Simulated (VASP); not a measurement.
VASP runs on SnSe (space group Cmcm) share one base input (PBEsol GGA, plane waves, VASP's PBE PAW potentials (set 64)) and change the settings named in each case.

### POSCAR
```
SnSe
1
    2.0877120000    -5.8896990000     0.0000000000
    2.0877120000     5.8896990000     0.0000000000
    0.0000000000     0.0000000000     4.1649430000
Sn Se
2 2
Direct
  0.1287100000   0.8712900000   0.2500000000
  0.8712900000   0.1287100000   0.7500000000
  0.3532700000   0.6467300000   0.2500000000
  0.6467300000   0.3532700000   0.7500000000
```

### INCAR
```
ALGO = Normal
EDIFF = 1E-6
ENCUT = 300
GGA = PS
ISIF = 2
ISMEAR = -1
LASPH = .TRUE.
LCHARG = .FALSE.
LMAXMIX = 4
LREAL = .FALSE.
LWAVE = .FALSE.
NELM = 100
PREC = Accurate
SIGMA = 0.02
SYSTEM = SnSe
```

File KPOINTS:
```
Automatic mesh
0
Gamma
5 5 5
0 0 0
```

POTCAR, in this order: Sn_d Se (PBE.64 set). Program: vasp_std.

```csv
change,E(σ→0) (eV/atom),pressure (GPa),largest force (eV/Å)
base run,-4.4682,1.72,0.533
"GGA removed, POTCAR Sn_d Se (LDA.64 set)",-4.7317,___,___
"GGA_COMPAT = .FALSE., LNONCOLLINEAR = .TRUE., LSORBIT = .TRUE., MAGMOM = 0.0 0.0 0.0 0.0 0.0 0.0 0.0 0.0 0.0 0.0 0.0 0.0, program vasp_ncl",-4.4998,1.73,0.528
KPOINTS 7×7×7 Γ-centred mesh,-4.4701,___,___
```

Q: Fill in the missing entries.

A: 
- GGA removed, POTCAR Sn_d Se (LDA.64 set), pressure (GPa): 0.24
- GGA removed, POTCAR Sn_d Se (LDA.64 set), largest force (eV/Å): 0.432
- KPOINTS 7×7×7 Γ-centred mesh, pressure (GPa): 1.75
- KPOINTS 7×7×7 Γ-centred mesh, largest force (eV/Å): 0.517

Energies of different potentials or functionals have different zeros.  Unless said otherwise, spin-orbit coupling is left out, though it shifts the bands of the heavy elements here. At 300 eV the pressure can carry a Pulay error.

Left out are runs that ran out of time, are held back, or changed the cell or the kind of run, fixed moments of cells without a moment, rows past the twelfth, gaps on odd meshes, pressures of charged cells and columns that move by less than the noise.

The structure comes from a computed database's SnSe entry (Cmcm); how it stands against other phases isn't given here. The cell was not relaxed at this level, forces remain on its atoms, its lattice was scaled by up to 2.5 %.
